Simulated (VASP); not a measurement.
Consider the following.

```
Ga32As31Ge
1.0
   11.52221     0.00000     0.00000
    0.00000    11.52221     0.00000
    0.00000     0.00000    11.52221
Ga As Ge
32 31 1
Direct
  0.50022   0.99983   0.00070
  0.74968   0.25021   0.00107
  0.75001   0.00067   0.25026
  0.00002   0.99980   0.00041
  0.25040   0.24976   0.00082
  0.50030   0.49959   0.00117
  0.74990   0.74971   0.00055
  0.24993   0.99963   0.25046
  0.50235   0.25148   0.25311
  0.74803   0.49750   0.25276
  0.49999   0.00045   0.50026
  0.74775   0.25193   0.49836
  0.75014   0.99953   0.75063
  0.00004   0.49948   0.00053
  0.25015   0.74962   0.00042
  0.99923   0.25016   0.25038
  0.25094   0.49977   0.25039
  0.50034   0.74905   0.25057
  0.00002   0.99964   0.50035
  0.25057   0.25004   0.50014
  0.50223   0.49720   0.49875
  0.74966   0.74900   0.49991
  0.25016   0.99976   0.75033
  0.50000   0.24996   0.74976
  0.75000   0.50002   0.74963
  0.00017   0.74981   0.25053
  0.99930   0.49987   0.50004
  0.25013   0.74972   0.50023
  0.00012   0.24968   0.75073
  0.24964   0.49957   0.75082
  0.50028   0.74989   0.75079
  0.00001   0.74968   0.75024
  0.62446   0.12505   0.12494
  0.87505   0.37559   0.12480
  0.87492   0.12516   0.37546
  0.12486   0.12512   0.12514
  0.37509   0.37457   0.12513
  0.62541   0.62520   0.12490
  0.87495   0.87508   0.12507
  0.37464   0.12483   0.37453
  0.87516   0.62538   0.37442
  0.62538   0.12495   0.62517
  0.87503   0.37465   0.62508
  0.87474   0.12518   0.87522
  0.12503   0.62498   0.12507
  0.37501   0.87491   0.12514
  0.12495   0.37518   0.37491
  0.37497   0.62512   0.37550
  0.62495   0.87521   0.37494
  0.12490   0.12511   0.62495
  0.37450   0.37557   0.62538
  0.62436   0.62533   0.62522
  0.87475   0.87491   0.62485
  0.37503   0.12504   0.87515
  0.62494   0.37517   0.87494
  0.87498   0.62505   0.87511
  0.12492   0.87508   0.37494
  0.12495   0.62498   0.62495
  0.37504   0.87495   0.62505
  0.12494   0.37494   0.87531
  0.37502   0.62490   0.87518
  0.62492   0.87517   0.87522
  0.12495   0.87503   0.87499
  0.62474   0.37575   0.37454
```
Cell charge +1.

Level of theory: HSE06 screened hybrid, VASP's PBE PAW potentials (set 64) (plane waves; VASP). Settings: PREC = Normal, LREAL = Auto, ISYM = 0, NELECT = 254.0, EDIFF = 1E-5, 400 eV cut-off, 1×1×1 Γ-centred mesh, Gaussian smearing of 0.050 eV, potentials Ga As Ge.

The cell is charged, with a uniform compensating background. The supercell is sampled at Γ alone, which is coarse: total energies, pressure and levels can be off, energies of defects by several tenths of an eV.

What does the run give for the energy per atom (σ→0), largest force?

```yaml
energy per atom (σ→0): -4.879 eV/atom
largest_force: 0.511 eV/Å
```

The absolute energy has meaning only against runs of the same code, potentials and settings.

The cell is a supercell with a defect, built from GaAs (zinc blende): Ge_As, charge +1. The cell's shape comes from a PBE relaxation. The run is not spin-polarised, so no state with unpaired spins was tried.
